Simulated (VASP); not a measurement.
Input:

```xyz
4
Lattice="0.0000 4.2276 4.2276 4.2276 0.0000 4.2276 4.2276 4.2276 0.0000" Properties=species:S:1:pos:R:3 pbc="T T T"
K      4.2276     4.2276     4.2276
K      6.3413     6.3413     6.3413
K      2.1138     2.1138     2.1138
Sb     0.0000     0.0000     0.0000
```

Level of theory: PBEsol GGA, VASP's PBE PAW potentials (set 64) (plane waves; VASP). Run with 300 eV cut-off, 7×7×7 Γ-centred mesh, Gaussian smearing of 0.010 eV, potentials K_sv Sb.

Unless said otherwise, spin-orbit coupling is left out, though it shifts the bands of the heavy elements here.

Q: What does the run give for the energy per atom (σ→0), band gap (on the k-mesh) with the smallest direct gap where there is one?

A: 
| Quantity | Result |
|---|---|
| band gap (on the k-mesh) | 0.74 eV |
| smallest direct gap (on the k-mesh) | 0.74 eV |
| energy per atom (σ→0) | -2.381 eV/atom |

Total energies compare only between runs with the same potentials, cut-off and functional.

The structure comes from a computed database's K3Sb entry (Fm-3m); how it stands against other phases isn't given here. The cell was not relaxed at this level.
